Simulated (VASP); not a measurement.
Calculation: PBE GGA, VASP's PBE PAW potentials (set 64) (plane waves; VASP).

A VASP calculation is set up with these files.

File POSCAR:
```
Re
1
    1.3497720000    -2.3483580000     0.0000000000
    1.3497720000     2.3483580000     0.0000000000
    0.0000000000     0.0000000000     4.4494970000
Re
2
Direct
  0.3333330000   0.6666670000   0.2500000000
  0.6829170000   0.3495830000   0.7500000000
```

### KPOINTS
```
Automatic mesh
0
Gamma
14 14 8
0 0 0
```

### INCAR
```
! general
SYSTEM  = Re
PREC    = Accurate
ENCUT   = 520   ! plane-wave cut-off (eV)
LREAL   = F
LASPH   = T

! electronic loop
EDIFF   = 1E-6
NELM    = 100
ALGO    = Normal   ! blocked Davidson
LMAXMIX = 6

! smearing
ISMEAR  = 1
SIGMA   = 0.1

! functional
GGA     = PE   ! PBE

! ions
ISIF    = 2   ! forces and stress, cell fixed

! output
LWAVE   = F
LCHARG  = F
```

POTCAR, in this order: Re_pv (PBE.64 set). Program: vasp_std.

Output

### OSZICAR
```
       N       E                     dE             d eps       ncg     rms          rms(c)
DAV:   1     0.164068902362E+03    0.16407E+03   -0.16274E+04 31653   0.223E+03
DAV:   2    -0.198393648490E+02   -0.18391E+03   -0.18059E+03 28535   0.896E+02
DAV:   3    -0.256122466225E+02   -0.57729E+01   -0.51630E+01 25819   0.196E+02
DAV:   4    -0.258892412876E+02   -0.27699E+00   -0.26118E+00 28171   0.285E+01
DAV:   5    -0.258958728617E+02   -0.66316E-02   -0.65610E-02 27244   0.341E+00    0.468E+01
DAV:   6    -0.249119433666E+02    0.98393E+00   -0.12906E+00 29779   0.263E+01    0.195E+01
DAV:   7    -0.246369370408E+02    0.27501E+00   -0.79122E-01 29971   0.193E+01    0.604E-01
DAV:   8    -0.246282883515E+02    0.86487E-02   -0.18431E-02 28402   0.189E+00    0.289E-01
DAV:   9    -0.249217259065E+02   -0.29344E+00   -0.29080E+00 30000   0.551E-01    0.140E-01
DAV:  10    -0.246273634440E+02    0.29436E+00   -0.15162E+00 25757   0.264E-01    0.462E-02
DAV:  11    -0.246273478303E+02    0.15614E-04   -0.43008E-05 29743   0.957E-02    0.287E-02
DAV:  12    -0.246273493799E+02   -0.15496E-05   -0.41285E-07 10866   0.132E-02    0.340E-02
DAV:  13    -0.246273492121E+02    0.16784E-06   -0.10737E-07 11292   0.173E-02
   1 F= -.24627349E+02 E0= -.24627408E+02  d E =0.177764E-03
```

### OUTCAR
```
------------------------ aborting loop because EDIFF is reached ----------------------------------------
  FORCE on cell =-STRESS in cart. coord.  units (eV):
  Direction    XX          YY          ZZ          XY          YZ          ZX
  --------------------------------------------------------------------------------------
  Total        5.5100261      5.1906171      3.7454023     -0.1129370      0.0000000      0.0000000
  in kB      312.9670443    294.8247505    212.7371893     -6.4147726      0.0000000      0.0000000
  external PRESSURE =     273.5096613 kB  Pullay stress =       0.0000000 kB
  volume of cell :       28.21
      direct lattice vectors                 reciprocal lattice vectors
     1.349772000 -2.348358000  0.000000000     0.370432932 -0.212914726  0.000000000
     1.349772000  2.348358000  0.000000000     0.370432932  0.212914726  0.000000000
     0.000000000  0.000000000  4.449497000     0.000000000  0.000000000  0.224744505
 POSITION                                       TOTAL-FORCE (eV/Angst)
 -----------------------------------------------------------------------------------
      1.34977      0.78279      1.11237         0.256562     -0.013100      0.000000
      1.39364     -0.78279      3.33712        -0.256562      0.013100     -0.000000
 -----------------------------------------------------------------------------------
    total drift:                                0.000002     -0.000003     -0.000000
  FREE ENERGIE OF THE ION-ELECTRON SYSTEM (eV)
  ---------------------------------------------------
  free  energy   TOTEN  =       -24.6273492121 eV

  energy  without entropy=      -24.6275269761  energy(sigma->0) =      -24.62740847
```
(Selected blocks of OUTCAR.)

The crystal is Re in a distorted hcp structure. The cell is a made-up one, not the equilibrium cell: it is compressed, hence the large positive pressure, and slightly sheared (in-plane angle 120.22° instead of 120°). The atoms are also displaced from their ideal sites. The run is one of a series of settings (ENCUT = 520, POTCAR Re_pv (PBE.64 set) against the base run), some of them coarse on purpose.
